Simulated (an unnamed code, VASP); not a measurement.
# Cross-check of Al31P31O (V_Al-O_P) between VASP and the unnamed code

One calculation is typed for both programs; each brings its own data sets. How far apart do they land? The cell is taken from a series of runs on this material, whose earlier steps may have relaxed, scaled, displaced or heated it; both programs get it as it stands.

Calculated with the unnamed code; plane waves, with VASP 6.6.1 beside it; HSE06.

In doubt: the hybrid run may have settled on a false gap or state, so the values of those runs are not to be relied on.

### Step 1. The starting structure

The cell holds 63 atoms: 31 Al, 31 P and 1 O. Cell: a = 10.940 Å, b = 10.940 Å, c = 10.940 Å, α = 90.0°, β = 90.0°, γ = 90.0°. It derives from AlP (AlP (F-43m)). Nearest the centre at fractional (0.438, 0.438, 0.438): O63 at 1.76 Å, Al11 at 2.74 Å, Al8 at 2.74 Å, Al18 at 2.75 Å, P55 at 2.90 Å, P52 at 2.90 Å, P45 at 3.05 Å, P39 at 3.90 Å. The cell carries charge −1.

### Step 2. The unnamed code: single point, HSE06

The unnamed code runs on its default PAW (the set named soft_2) files.

A single point takes one fixed geometry, so differences don't come from the geometry; what else differs is listed under the comparison.

Contents of input.yaml:

```yaml
crystal:
  lattice:
    - [10.94, 0.0, 0.0]
    - [0.0, 0.0, -10.94]
    - [0.0, 10.94, 0.0]
  atoms:
    - { symbol: Al, position: [0.00017076231, -0.00011702738, -5.048062e-05] }
    - { symbol: Al, position: [-0.00248009957, 0.24986428846, 0.24989930449] }
    - { symbol: Al, position: [0.24971431053, -0.00200438462, 0.24932764771] }
    - { symbol: Al, position: [0.24970145822, 0.2492283684, -0.00190735611] }
    - { symbol: P, position: [0.12667291337, 0.12665502587, 0.37257453947] }
    - { symbol: P, position: [0.12668618221, 0.37253628411, 0.12669392435] }
    - { symbol: P, position: [0.3730472785, 0.12669948233, 0.12678867369] }
    - { symbol: O, position: [0.34473538829, 0.34427196522, 0.34437494763] }
    - { symbol: Al, position: [0.00146923993, 0.00207924085, 0.50012682995] }
    - { symbol: Al, position: [0.00354874739, 0.25177169004, 0.74555840132] }
    - { symbol: Al, position: [0.25257760744, 0.00366315075, 0.74522521005] }
    - { symbol: Al, position: [0.26263489863, 0.26148752125, 0.47458118676] }
    - { symbol: P, position: [0.12523954805, 0.12467495696, 0.87263329534] }
    - { symbol: P, position: [0.13477149963, 0.37483876917, 0.61589421197] }
    - { symbol: P, position: [0.37590211968, 0.13443747146, 0.61653420889] }
    - { symbol: P, position: [0.3763478983, 0.37454878148, 0.87517690543] }
    - { symbol: Al, position: [0.00145380485, 0.5001003677, 0.00214105475] }
    - { symbol: Al, position: [0.0035491697, 0.74548411639, 0.25184731173] }
    - { symbol: Al, position: [0.26264179308, 0.47455325493, 0.26153184698] }
    - { symbol: Al, position: [0.25256810935, 0.7451878525, 0.00373127036] }
    - { symbol: P, position: [0.13477192172, 0.61579047837, 0.37492418133] }
    - { symbol: P, position: [0.12523181683, 0.87257742569, 0.12474827468] }
    - { symbol: P, position: [0.37591395265, 0.61648001356, 0.13449143205] }
    - { symbol: P, position: [0.37637667228, 0.87506909385, 0.374612064] }
    - { symbol: Al, position: [0.00110691118, 0.50034342892, 0.50043446934] }
    - { symbol: Al, position: [0.00218324189, 0.75017451922, 0.75021000174] }
    - { symbol: Al, position: [0.25453819802, 0.50050549338, 0.74768288133] }
    - { symbol: Al, position: [0.25458118178, 0.7475600566, 0.50056423256] }
    - { symbol: P, position: [0.12695611419, 0.62361336481, 0.8753671793] }
    - { symbol: P, position: [0.12698269521, 0.8752891043, 0.62363419473] }
    - { symbol: P, position: [0.37632519537, 0.62963801628, 0.62976935362] }
    - { symbol: P, position: [0.37523021647, 0.87680245156, 0.87685680888] }
    - { symbol: Al, position: [0.50095591542, 0.00208712624, 0.00214377693] }
    - { symbol: Al, position: [0.47557542181, 0.26205070835, 0.26214119369] }
    - { symbol: Al, position: [0.74582100913, 0.0034909202, 0.25219605118] }
    - { symbol: Al, position: [0.7458089387, 0.25216478038, 0.0035611107] }
    - { symbol: P, position: [0.61684541526, 0.1346164931, 0.37564197804] }
    - { symbol: P, position: [0.6168425984, 0.37557288726, 0.1347280153] }
    - { symbol: P, position: [0.87298339637, 0.12491744838, 0.12495816326] }
    - { symbol: P, position: [0.8742702074, 0.3757367119, 0.37579525324] }
    - { symbol: Al, position: [0.50079707489, 0.00145686601, 0.50046276204] }
    - { symbol: Al, position: [0.50504427395, 0.25615948516, 0.74505699549] }
    - { symbol: Al, position: [0.75131462072, 0.0027210726, 0.75065819966] }
    - { symbol: Al, position: [0.74432038649, 0.25746020393, 0.50465420357] }
    - { symbol: P, position: [0.62406018138, 0.12688106419, 0.87529521534] }
    - { symbol: P, position: [0.62064863619, 0.3839828031, 0.62206797803] }
    - { symbol: P, position: [0.87509151417, 0.12749470511, 0.62338725757] }
    - { symbol: P, position: [0.87670360602, 0.37498512934, 0.87629305893] }
    - { symbol: Al, position: [0.50079636322, 0.50037130469, 0.00153548902] }
    - { symbol: Al, position: [0.50511500513, 0.74495725172, 0.25622802385] }
    - { symbol: Al, position: [0.74427025774, 0.50462578741, 0.25757489349] }
    - { symbol: Al, position: [0.75133500894, 0.75058258997, 0.0027991448] }
    - { symbol: P, position: [0.62056604997, 0.62193723007, 0.38412063325] }
    - { symbol: P, position: [0.62406661372, 0.87523580306, 0.12691018005] }
    - { symbol: P, position: [0.87510189613, 0.62331395719, 0.12759672461] }
    - { symbol: P, position: [0.87669138878, 0.87624592117, 0.37503936089] }
    - { symbol: Al, position: [0.5026363143, 0.75134690323, 0.75143662484] }
    - { symbol: Al, position: [0.7485075584, 0.49772053686, 0.74790413255] }
    - { symbol: Al, position: [0.74846618831, 0.74783464404, 0.49770270008] }
    - { symbol: P, position: [0.62730730807, 0.62554758133, 0.87728006849] }
    - { symbol: P, position: [0.62730297342, 0.8771909431, 0.62562542608] }
    - { symbol: P, position: [0.87676264427, 0.62585525659, 0.62587569168] }
    - { symbol: P, position: [0.87577329714, 0.87515652255, 0.87522777699] }
  host:
    repeats: [2, 2, 2]
    atoms:
      - { symbol: Al, position: [0.0, 0.0, 0.0] }
      - { symbol: Al, position: [0.0, 0.5, 0.5] }
      # ... 6 more atoms of the perfect host
total_charge: -1
basis:
  ecutwfc: 420
  xc_grid: 2
hamiltonian:
  xc: hse06
kpoints:
  mp_grid: { grid: [1, 1, 1] }
magnetization:
  spin_polarized: true
  initial_magnetization: 1
  spin_locking: { lock_magnetization: hard }
scf:
  occupations: { method: fermi_dirac, width: 0.01 }
  max_iter: 100
  n_extra_bands: 16
  lower_state_search: "off"
output:
  forces: true
checkpoint:
  read: "../exc.ground.qm1_M1.run"
  write: "../exc0_qm1_M1.ground.l0.33.run"
  compress: false
  write_wavefunctions: false
  write_every: 100000
```

Run with:

```bash
$ dft run input.yaml --threads 4 --pin off --max-ram 11304MiB --backend cpu --events-out ev --progress --plain --runs-dir out
```

Numbers of over 12 decimals in the logs are rounded to 6 here.

Log:

```text
Warning: the band count 144 (scf.n_extra_bands) hosts the net moment |M| = 1.0000 μB (N_el = 255) but caps the reachable moment at 2·n_bands − N_el = 33.0000 μB, below the 191 bands that the automatic rule leaves for it — a moment growing past the seed, or the majority channel's smearing tail, pins there with fewer empty majority states than that count leaves; raise or omit scf.n_extra_bands unless the cap is intended
Warning: checkpoint.read: the run can stay near the saved state's solution: 63 site(s) moved relative to the saved geometry (max |Δs| = 5.380e-3 fractional); the SCF starts from the saved state under `checkpoint.density_extrapolation: transplant`, in force with no word given; its orbitals are not used off its sites. A run without `checkpoint.read` takes nothing of the state. A lower free energy from it at the same positions (and U, V and field ramp, if any), with starting moments typed, shows a solution that this start missed, and an equal or higher one rules none out (checkpoint.read, Limitations, in the input reference)
scf.n_extra_bands = 16 over 128 filled bands (N_el = 255.0): the run solves 144 bands
exact exchange: scf.exx.singularity resolves to wigner_seitz, which cuts the screened interaction at the faces of the exchange supercell's Wigner-Seitz cell, so that each pair interacts once, at the shortest of its separations (the periodic images that this leaves out come, for a point-like exchange hole, to about 0.003 eV on a filled level). The cut falls within the interaction's reach, and what an exchange supercel [...]
Engine: dft, aarch64-unknown-linux-gnu
Pseudopotentials: kind: paw
Pseudopotential: Al, paw, valence charge 3, recommended cutoff 420 eV (normal), Al.paw
Pseudopotential: P, paw, valence charge 5, recommended cutoff 420 eV (normal), P.paw
Pseudopotential: O, paw, valence charge 6, recommended cutoff 420 eV (normal), O.paw
Functional definition: HSE06
  parameter a = 0.25
  parameter omega = 0.11/bohr
  exchange = pbe_x - a*pbe_x_sr(omega) + a*exact_x_sr(omega)
  correlation = pbe_c
Crystal: 63 atoms, lattice volume = 1309.339 Å³
Basis set: ecut = 420 eV, 25677 PW (Γ), exchange–correlation on 150×150×150 points (8 copies of the dense FFT grid, shifted against one another)
Bands: 144, of which v1, the nominal top of the filled ones, is band 128 counted from 1 (127 counted from 0)
Symmetry: 1 space group operations
Space group: P1 (ITA 1), of the structure as read, at distance tolerance 1.1e-4 Å
Magnetic group: BNS 1.1 (UNI 1), of the structure as read, at distance tolerance 1.1e-4 Å
k-points: 1
Non-local potential: Al, projectors of the file, l = 0: 2, l = 1: 2, l = 2: 1
Non-local potential: P, projectors of the file, l = 0: 2, l = 1: 2, l = 2: 2
Non-local potential: O, projectors of the file, l = 0: 2, l = 1: 2, l = 2: 1
PAW form: soft (Blöchl's): semilocal exchange-correlation on the pseudo side does not see the compensation charge
PAW frozen core: Al, regenerated for the run's functional, and the local potential with it (the file was generated under x = pbe(κ = 0.804, μ = 0.219515), c = pbe(β = 0.066725))
PAW frozen core: P, regenerated for the run's functional, and the local potential with it (the file was generated under x = pbe(κ = 0.804, μ = 0.219515), c = pbe(β = 0.066725))
PAW frozen core: O, regenerated for the run's functional, and the local potential with it (the file was generated under x = pbe(κ = 0.804, μ = 0.219515), c = pbe(β = 0.066725))
PAW one-centre angular grid: Al, 110 points (default); XC on 64 Gauss nodes
PAW one-centre angular grid: P, 110 points (default); XC on 64 Gauss nodes
PAW one-centre angular grid: O, 110 points (default); XC on 96 Gauss nodes
Initial density: read from a saved state, or passed on in memory by an earlier SCF of this step, an earlier step, the calling program or the single point that the run made first, carried with its atoms to this geometry
Starting moments: Σ|m| = 1 μB on 63 of 63 sites; this step starts from the density that it was given
[...]
Free energy (F): -40715.463308 eV
Frozen-core exchange: fock
Harris-Foulkes:  -40715.463308 eV  (|F-HF|=2.55e-10)
Internal energy: -40715.463308 eV  (E = F + TS)
E sigma→0 (E₀):  -40715.463308 eV
Fermi energy:    5.317674 (↑ 5.712930, ↓ 5.317674) eV
--- Per-component energies (eV) ---
  E_band       = -164.480726
  E_kinetic    = 3090.333180
  E_local      = -3197.492347  (includes V_loc(G=0)·N_el)
  E_nonlocal   = 1400.926047
  E_hartree    = 1030.003999
  E_xc         = -2634.318821
  E_vxc        = -2358.304699  (∫ρ·V_xc dr)
  E_exx        = -387.442005  (= α·E_x^exact, valence–valence)
  E_paw        = -32528.517580  (= ΣΔE_a)
  E_vpaw       = -385.069335  (= ΣTr[D̂ρ^β])
  E_aug_tail   = 0.002477  (compensation charges beyond the density's cutoff)
  E_ewald      = -7485.196092
  E_core_change = -3.762164  (= ΣΔE_core)
  E_smearing   = -0.000000  (= −TS)
  E_closure    = -0.000000  (closes the sum)
  E_deformation_potential = -11.742670  (in the stress; not in F)
  Σ components = -40715.463308   (vs F -40715.463308, Δ=0.00e0)
--- Forces (eV/Å), atoms counted from 1 ---
  atom   1  Al    -0.01391315     0.00758494    -0.00841993
  atom   2  Al    -0.01285392     0.00160770    -0.00180151
  atom   3  Al    -0.00888673     0.00635724    -0.00939961
  atom   4  Al    -0.00802305     0.00829776    -0.00718767
  atom   5  P      0.00962213     0.00568309    -0.00381532
  atom   6  P      0.00861695     0.00541315    -0.00522325
  atom   7  P     -0.02516979    -0.01309775     0.01308435
  atom   8  O     -0.01020375     0.00230078    -0.00822724
  atom   9  Al    -0.03815807    -0.06768325    -0.01590007
  atom  10  Al    -0.02736480     0.02298420    -0.00222959
  atom  11  Al     0.01512890    -0.00359765    -0.03820505
  atom  12  Al     0.01429904    -0.00852844     0.02860531
  atom  13  P      0.00246517    -0.00717541     0.01134816
  atom  14  P      0.02965193    -0.00737209    -0.03013257
  atom  15  P     -0.02363971     0.00395078     0.01277265
  atom  16  P     -0.02366880    -0.01749544    -0.03153007
  atom  17  Al    -0.03738765     0.01601448     0.06901427
  atom  18  Al    -0.02659679     0.00307053    -0.02403105
  atom  19  Al     0.01541597    -0.02660867     0.01324148
  atom  20  Al     0.01617542     0.03828748     0.00426726
  atom  21  P      0.02970049     0.02929196     0.00537848
  atom  22  P      0.00283230    -0.00973317     0.00791191
  atom  23  P     -0.02328664    -0.01303529    -0.00528195
  atom  24  P     -0.02325945     0.03279417     0.01655205
[...]
atom  56  P      0.04761119     0.02671087    -0.02368519
  atom  57  Al     0.23256230     0.10578077    -0.10632714
  atom  58  Al    -0.05228293    -0.04734848     0.10573894
  atom  59  Al    -0.05222879    -0.10324920     0.04750597
  atom  60  P     -0.02205866    -0.01568067    -0.00909736
  atom  61  P     -0.02222417     0.00868159     0.01610335
  atom  62  P      0.02970135     0.01819570    -0.01805645
  atom  63  P      0.01902277    -0.00927463     0.00840453
  max |Σ_I F_I| component: 1.25e-5 eV/Å
--- Band table (eV) ---
  k-point 0 ↑: bands = [... 124 lower, 4.1656, 4.3164, 4.4529, 4.8976, 6.5283]
  k-point 0 ↓: bands = [... 124 lower, 4.2231, 4.3340, 5.0819, 5.5535, 6.5357]
  guard bands above this table: 15 of the run's 144 bands. The solve was not asked for them (output.publish_guard_bands: true or output.eigenvalues: true publishes all)
```

It took 3.9 min on 4 threads of Arm Neoverse V1, shared host; peak memory 2.4 GiB.

[end of part 1 of 2]

[Lines on the potential files, build, host, timing and source positions are cut from VASP's logs without a mark.]

[Logs are printed without paths, hosts, clocks, repeated set-up lines and the standing remarks that a program may print on its own settings, such as how far it seeks lower states.]

[Hosts, paths, dates, database ids (printed as entryN), source tags and the programs' standing remarks are cut or masked in the printed files.]

[VASP runs that did not converge can be left out without a line of their own.]
